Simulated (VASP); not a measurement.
Method: PBE GGA, VASP's PBE PAW potentials (set 64) (plane waves; VASP).

Input for VASP

File KPOINTS:
```
K-points
0
gamma
  6 6 6
```

**INCAR**
```
NSW=40
ISIF=3   # ions, shape and volume
LMAXMIX=4   # l cut-off of mixed one-centre charges
LREAL=.False.
PREC=Accurate
LWAVE=.False.
SYSTEM=Mg2Ge
SIGMA=0.05
NELM=100   # most electronic steps
ALGO=Normal   # blocked Davidson
EDIFFG=-0.02   # ionic stop
LCHARG=.False.
GGA=PE   # PBE
IBRION=2
ENCUT=500
LASPH=.True.   # aspherical one-centre terms
ISMEAR=0
PSTRESS=100
EDIFF=1E-6
```

**POSCAR**
```
Mg2Ge
1.0
  0.0000000000   3.1186636464   3.1186636464
  3.1186636464   0.0000000000   3.1186636464
  3.1186636464   3.1186636464   0.0000000000
Mg Ge
2 1
Cart
  1.5593318232   1.5593318232   1.5593318232
  4.6779954696   4.6779954696   4.6779954696
  0.0000000000   0.0000000000   0.0000000000
```

POTCAR, in this order: Mg Ge_d (PBE.64 set). Program: vasp_std.

Energy and stress use the plane-wave basis of the starting cell.

**Question.** What does the run give for the energy per atom (σ→0), volume per atom, band gap (on the k-mesh)?

**Answer.** 
```
Property                                                    Result
------------------------  ----------------------------------------
energy per atom (σ→0)                               -2.696 eV/atom
band gap (on the k-mesh)  none (metal, semimetal or under 0.01 eV)
volume per atom                                     18.98 Å^3/atom
```

File OSZICAR:
```
...
DAV:   2    -0.812193363748E+01    0.11573E+00   -0.19388E-01   501   0.794E+00    0.109E+00
DAV:   3    -0.809137534288E+01    0.30558E-01   -0.39102E-02   501   0.319E+00    0.335E-01
DAV:   4    -0.808785859704E+01    0.35167E-02   -0.31050E-03   501   0.916E-01    0.119E-01
DAV:   5    -0.808776631618E+01    0.92281E-04   -0.10023E-04   494   0.907E-02    0.436E-02
DAV:   6    -0.808776277103E+01    0.35451E-05   -0.18567E-05   456   0.866E-02    0.912E-03
DAV:   7    -0.808776172372E+01    0.10473E-05   -0.10179E-06   258   0.125E-02    0.364E-03
DAV:   8    -0.808776186140E+01   -0.13767E-06   -0.53634E-07   238   0.156E-02
   3 F= -.45339657E+01 E0= -.45335776E+01  d E =-.612592E-01
```

The compound is Mg2Ge in the antifluorite structure. This run relaxes it under an external pressure of 10 GPa. Symmetry was kept, so distortions that lower it aren't found.
